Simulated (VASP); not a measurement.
# TePb in VASP: relaxation of the atoms with PBEsol

Aim: the relaxation of the atoms of TePb with PBEsol.

Everything below comes from runs of VASP 6.6.1. Logs are shortened: lines on timing, memory, paths and dates and some standing lists are left out, and cuts for length are marked.

## 1. The cell of the first run

The cell holds a slab with vacuum, 16 atoms: a = 4.568 Å, b = 4.568 Å, c = 40.610 Å, α = 90.00°, β = 90.00°, γ = 90.00°.

## 2. Relaxation of the atoms, PBEsol

INCAR

```
PREC = Accurate ; ENCUT = 520
EDIFF = 1E-6 ; ISMEAR = -1
SIGMA = 0.03 ; LREAL = Auto
LASPH = T ; NELM = 80
ALGO = Normal ; ISIF = 2
LWAVE = F ; LCHARG = F
LDIPOL = T ; IDIPOL = 3
DIPOL = 0.5 0.5 0.500 ; GGA = PS
IBRION = 2 ; NSW = 100
EDIFFG = -0.003 ; KPAR = 8
```

KPOINTS

```
regular mesh
0
Gamma
  8 8 1
```

POSCAR

```
TePb
1.0
    4.5679098100      0.0000000000      0.0000000000
    0.0000000000      4.5679098100      0.0000000000
    0.0000000000      0.0000000000     40.6100000000
Pb Te
8 8
Direct
    0.5000000000      0.5000000000      0.2216202906
    0.0000000000      0.0000000000      0.3011573504
    0.5000000000      0.5000000000      0.3806944102
    0.0000000000      0.0000000000      0.4602314701
    0.5000000000      0.5000000000      0.5397685299
    0.0000000000      0.0000000000      0.6193055898
    0.5000000000      0.5000000000      0.6988426496
    0.0000000000      0.0000000000      0.7783797094
    0.0000000000      0.0000000000      0.2216202906
    0.5000000000      0.5000000000      0.3011573504
    0.0000000000      0.0000000000      0.3806944102
    0.5000000000      0.5000000000      0.4602314701
    0.0000000000      0.0000000000      0.5397685299
    0.5000000000      0.5000000000      0.6193055898
    0.0000000000      0.0000000000      0.6988426496
    0.5000000000      0.5000000000      0.7783797094
```

Potentials or basis: VASP PAW PBE potentials, release 64 (Pb_d, Te).

Started as:

```bash
> cat potpaw_PBE.64/Pb_d/POTCAR potpaw_PBE.64/Te/POTCAR > POTCAR
> mpirun -np 8 vasp_std > vasp.out
```

OUTCAR:

```text
PREC = Accurate
   ENCUT = 520
   EDIFF = 1E-6
   ISMEAR = -1
   LREAL = Auto
   LASPH = T
   NELM = 80
   ISIF = 2
   GGA = PS
   IBRION = 2
   NSW = 100
   EDIFFG = -0.003

 ion  position               nearest neighbor table
   1  0.500  0.500  0.222-  10 3.23   9 3.23   9 3.23   9 3.23   9 3.23
   2  0.000  0.000  0.301-   9 3.23  11 3.23  10 3.23  10 3.23  10 3.23  10 3.23
   3  0.500  0.500  0.381-  10 3.23  11 3.23  11 3.23  11 3.23  11 3.23  12 3.23
   4  0.000  0.000  0.460-  13 3.23  12 3.23  12 3.23  12 3.23  12 3.23  11 3.23
   5  0.500  0.500  0.540-  12 3.23  13 3.23  13 3.23  13 3.23  13 3.23  14 3.23
   6  0.000  0.000  0.619-  15 3.23  14 3.23  14 3.23  14 3.23  14 3.23  13 3.23
   7  0.500  0.500  0.699-  16 3.23  14 3.23  15 3.23  15 3.23  15 3.23  15 3.23
   8  0.000  0.000  0.778-  15 3.23  16 3.23  16 3.23  16 3.23  16 3.23
   9  0.000  0.000  0.222-   2 3.23   1 3.23   1 3.23   1 3.23   1 3.23
  10  0.500  0.500  0.301-   1 3.23   3 3.23   2 3.23   2 3.23   2 3.23   2 3.23
  11  0.000  0.000  0.381-   2 3.23   3 3.23   3 3.23   3 3.23   3 3.23   4 3.23
  12  0.500  0.500  0.460-   5 3.23   4 3.23   4 3.23   4 3.23   4 3.23   3 3.23
  13  0.000  0.000  0.540-   4 3.23   5 3.23   5 3.23   5 3.23   5 3.23   6 3.23
  14  0.500  0.500  0.619-   7 3.23   6 3.23   6 3.23   6 3.23   6 3.23   5 3.23
  15  0.000  0.000  0.699-   8 3.23   6 3.23   7 3.23   7 3.23   7 3.23   7 3.23
  16  0.500  0.500  0.778-   7 3.23   8 3.23   8 3.23   8 3.23   8 3.23

  LATTYP: Found a simple tetragonal cell.
 ALAT       =     4.5679098100
 C/A-ratio  =     8.8902806074

  Lattice vectors:

 A1 = (   4.5679098100,   0.0000000000,   0.0000000000)
 A2 = (   0.0000000000,   4.5679098100,   0.0000000000)
 A3 = (   0.0000000000,   0.0000000000,  40.6100000000)

Analysis of symmetry for initial positions (statically):
=====================================================================
 Subroutine PRICEL returns:
 Original cell was already a primitive cell.

 Routine SETGRP: Setting up the symmetry group for a
 simple tetragonal supercell.

 Subroutine GETGRP returns: Found 16 space group operations
 (whereof  8 operations were pure point group operations)
 out of a pool of 16 trial point group operations.

The static configuration has the point symmetry C_4v.
 The point group associated with its full space group is D_4h.

Analysis of symmetry for dynamics (positions and initial velocities):
=====================================================================
 Subroutine PRICEL returns:
 Original cell was already a primitive cell.

 Routine SETGRP: Setting up the symmetry group for a
 simple tetragonal supercell.
[... 178 lines left out ...]
  Direction    XX          YY          ZZ          XY          YZ          ZX
  --------------------------------------------------------------------------------------
  -------------------------------------------------------------------------------------
  Total       -2.0990563     -2.0990563     -4.3230926      0.0000000      0.0000000      0.0000000
  in kB       -3.9688678     -3.9688678     -8.1740463      0.0000000      0.0000000      0.0000000
  external PRESSURE =      -5.3705940 kB  Pullay stress =       0.0000000 kB
[... 131 lines left out ...]
  FREE ENERGIE OF THE ION-ELECTRON SYSTEM (eV)
  ---------------------------------------------------
  free  energy   TOTEN  =       -65.4291784605 eV

  energy  without entropy=      -65.4291783902  energy(sigma->0) =      -65.42917843

[... ionic steps 4 to 34 ...]

--------------------------------------- Ionic step       35  -------------------------------------------

 number of electron     160.0000037 magnetization

------------------------ aborting loop because EDIFF is reached ----------------------------------------
[... 45 lines left out ...]
--------------------------------------- Ionic step       36  -------------------------------------------

 number of electron     160.0000037 magnetization

 dipolmoment           0.000000      0.000000     -0.000000 electrons x Angstroem

------------------------ aborting loop because EDIFF is reached ----------------------------------------

  FORCE on cell =-STRESS in cart. coord.  units (eV):
  Direction    XX          YY          ZZ          XY          YZ          ZX
  --------------------------------------------------------------------------------------
  -------------------------------------------------------------------------------------
  Total       -1.5866782     -1.5866782     -0.2672663      0.0000000      0.0000000      0.0000000
  in kB       -3.0000701     -3.0000701     -0.5053435      0.0000000      0.0000000      0.0000000
  external PRESSURE =      -2.1684946 kB  Pullay stress =       0.0000000 kB
[... 37 lines left out ...]
--------------------------------------- Ionic step       37  -------------------------------------------

 number of electron     160.0000037 magnetization

 dipolmoment           0.000000      0.000000      0.000000 electrons x Angstroem

 Free energy of the ion-electron system (eV)
  ---------------------------------------------------
  ext. energy  EPLUGINS =         0.00000000
  ---------------------------------------------------
  free energy    TOTEN  =       -65.47140395 eV

  energy without entropy =      -65.47140390  energy(sigma->0) =      -65.47140393

 E-fermi :   2.1823     XC(G=0):  -6.2904

 val. band max:        1.7219464678   @ k =   0.5000   0.0000   0.0000
 cond. band min:       2.6218767719   @ k =   0.5000   0.0000   0.0000
 fundamental gap:      0.8999303041
 Fermi energy:         2.1823380247

 k-point     1 :       0.0000    0.0000    0.0000
  band No.  band energies     occupation
      1     -14.9137      2.00000
      2     -14.9103      2.00000
      3     -14.9059      2.00000
      4     -14.8985      2.00000
      5     -14.8678      2.00000
      6     -14.8510      2.00000
[... 1414 lines left out ...]
     91       5.9152      0.00000
     92       5.9152      0.00000
 [bands above 92 left out]

------------------------ aborting loop because EDIFF is reached ----------------------------------------

 vacuum level on the upper side and lower side of the slab       (xc-potential included)        -0.109        -0.109

  FORCE on cell =-STRESS in cart. coord.  units (eV):
  Direction    XX          YY          ZZ          XY          YZ          ZX
  --------------------------------------------------------------------------------------
  -------------------------------------------------------------------------------------
  Total       -1.5855308     -1.5855308     -0.2673513      0.0000000      0.0000000      0.0000000
  in kB       -2.9979006     -2.9979006     -0.5055043      0.0000000      0.0000000      0.0000000
  external PRESSURE =      -2.1671018 kB  Pullay stress =       0.0000000 kB
[... 31 lines left out ...]
  FREE ENERGIE OF THE ION-ELECTRON SYSTEM (eV)
  ---------------------------------------------------
  free  energy   TOTEN  =       -65.4714039528 eV

  energy  without entropy=      -65.4714038996  energy(sigma->0) =      -65.47140393

 reached required accuracy - stopping structural energy minimisation

 vacuum level on the upper side and lower side of the slab         6.318         6.318
```

OSZICAR:

```text
N       E                     dE             d eps       ncg     rms          rms(c)
DAV:   1     0.166391794292E+04    0.16639E+04   -0.67281E+04  2984   0.149E+03
DAV:   2     0.142361743504E+03   -0.15216E+04   -0.14736E+04  3144   0.402E+02
[... 342 lines left out ...]
  36 F= -.65471400E+02 E0= -.65471400E+02  d E =-.195678E-04
       N       E                     dE             d eps       ncg     rms          rms(c)
DAV:   1    -0.654713826603E+02    0.17725E-04   -0.14252E-02  3248   0.280E-01    0.954E-03
DAV:   2    -0.654714017362E+02   -0.19076E-04   -0.22330E-04  3936   0.736E-02    0.755E-03
DAV:   3    -0.654714038429E+02   -0.21067E-05   -0.25502E-05  3656   0.283E-02    0.451E-03
DAV:   4    -0.654714039528E+02   -0.10993E-06   -0.16993E-06  2168   0.598E-03
  37 F= -.65471404E+02 E0= -.65471404E+02  d E =-.355538E-05
```

CONTCAR:

```text
TePb
   1.00000000000000
     4.5679098099999997    0.0000000000000000    0.0000000000000000
     0.0000000000000000    4.5679098099999997    0.0000000000000000
     0.0000000000000000    0.0000000000000000   40.6099999999999994
  Pb              Te
     8     8
Direct
     0.5000000000000000    0.5000000000000000    0.2269204084435757
     0.0000000000000000    0.0000000000000000    0.2981001364736397
     0.5000000000000000    0.5000000000000000    0.3829537953455165
     0.0000000000000000    1.0000000000000000    0.4587738789332585
     0.5000000000000000    0.5000000000000000    0.5412261210667414
     0.0000000000000000    1.0000000000000000    0.6170462046544831
[... 8 lines left out ...]
     1.0000000000000000    1.0000000000000000    0.6981079268440865
     0.5000000000000000    0.5000000000000000    0.7782172469899513

  0.00000000E+00  0.00000000E+00  0.00000000E+00
  0.00000000E+00  0.00000000E+00  0.00000000E+00
  0.00000000E+00  0.00000000E+00  0.00000000E+00
  0.00000000E+00  0.00000000E+00  0.00000000E+00
  0.00000000E+00  0.00000000E+00  0.00000000E+00
  0.00000000E+00  0.00000000E+00  0.00000000E+00
[... 8 lines left out ...]
  0.00000000E+00  0.00000000E+00  0.00000000E+00
  0.00000000E+00  0.00000000E+00  0.00000000E+00
```

Wall time 73 min (8 MPI ranks of AMD EPYC 9R45 (Zen 5), shared host); peak memory 1.4 GiB.

Results:

* Free energy: -65.4714 eV
* Energy gained by relaxing: 9.6 meV/atom
* Ionic steps: 37
* Band gap on the k mesh: 0.90 eV

Forces in eV/Å, atoms in the order of the input:
```
Pb   0.000  0.000 -0.001
Pb   0.000  0.000  0.001
Pb   0.000  0.000  0.002
Pb   0.000  0.000 -0.001
Pb   0.000  0.000  0.001
Pb   0.000  0.000 -0.002
Pb   0.000  0.000 -0.001
Pb   0.000  0.000  0.001
Te   0.000  0.000 -0.002
Te   0.000  0.000 -0.003
Te   0.000  0.000  0.000
Te   0.000  0.000  0.000
Te   0.000  0.000  0.000
Te   0.000  0.000  0.000
Te   0.000  0.000  0.003
Te   0.000  0.000  0.002
```

The path:
| step | energy change (eV) | largest force (eV/Å) | pressure (GPa) |
| --- | --- | --- | --- |
| 1 | 0.0000 | 0.4760 | -0.54 |
| 2 | -0.0372 | 0.4009 | -0.51 |
| 3 | -0.1107 | 0.1682 | -0.37 |
| 4 | 0.0232 | 0.9753 | 0.12 |
| 5 | -0.1186 | 0.1415 | -0.31 |
| 6 | -0.1194 | 0.1884 | -0.29 |
| 7 | -0.1287 | 0.1366 | -0.27 |
| 8 | -0.1364 | 0.1028 | -0.24 |
| 9 | -0.1368 | 0.1274 | -0.24 |
| 10 | -0.1439 | 0.0685 | -0.24 |
| 11 | -0.1481 | 0.0780 | -0.25 |
| 12 | -0.1483 | 0.0863 | -0.26 |
| 13 | -0.1506 | 0.0476 | -0.26 |
| 14 | -0.1516 | 0.0494 | -0.26 |
| 15 | -0.1517 | 0.0491 | -0.25 |
| 16 | -0.1525 | 0.0170 | -0.24 |
| 17 | -0.1525 | 0.0171 | -0.22 |
| 18 | -0.1525 | 0.0177 | -0.23 |
| 19 | -0.1525 | 0.0216 | -0.23 |
| 20 | -0.1527 | 0.0086 | -0.23 |
| 21 | -0.1527 | 0.0095 | -0.23 |
| 22 | -0.1527 | 0.0118 | -0.24 |
| 23 | -0.1527 | 0.0099 | -0.23 |
| 24 | -0.1527 | 0.0109 | -0.24 |
| 25 | -0.1528 | 0.0037 | -0.23 |
| 26 | -0.1528 | 0.0048 | -0.23 |
| 27 | -0.1528 | 0.0068 | -0.22 |
| 28 | -0.1528 | 0.0085 | -0.22 |
| 29 | -0.1529 | 0.0074 | -0.21 |
| 30 | -0.1529 | 0.0071 | -0.22 |
| 31 | -0.1529 | 0.0066 | -0.21 |
| 32 | -0.1529 | 0.0073 | -0.22 |
| 33 | -0.1529 | 0.0067 | -0.21 |
| 34 | -0.1529 | 0.0067 | -0.21 |
| 35 | -0.1529 | 0.0079 | -0.22 |
| 36 | -0.1529 | 0.0046 | -0.22 |
| 37 | -0.1529 | 0.0026 | -0.22 |

Final structure:
```
Pb Te
1.0
     4.56791    0.00000    0.00000
     0.00000    4.56791    0.00000
     0.00000    0.00000   40.61000
Pb Te
8 8
Direct
  0.50000 0.50000 0.22692
  0.00000 0.00000 0.29810
  0.50000 0.50000 0.38295
  0.00000 0.00000 0.45877
  0.50000 0.50000 0.54123
  0.00000 0.00000 0.61705
  0.50000 0.50000 0.70190
  0.00000 0.00000 0.77308
  0.00000 0.00000 0.22178
  0.50000 0.50000 0.30189
  0.00000 0.00000 0.38040
  0.50000 0.50000 0.46087
  0.00000 0.00000 0.53913
  0.50000 0.50000 0.61960
  0.00000 0.00000 0.69811
  0.50000 0.50000 0.77822
```

Caveat: the PAW data sets were made with another functional, which shifts forces and pressure a little; spin-orbit coupling is left out, which moves the levels of the heavy elements.
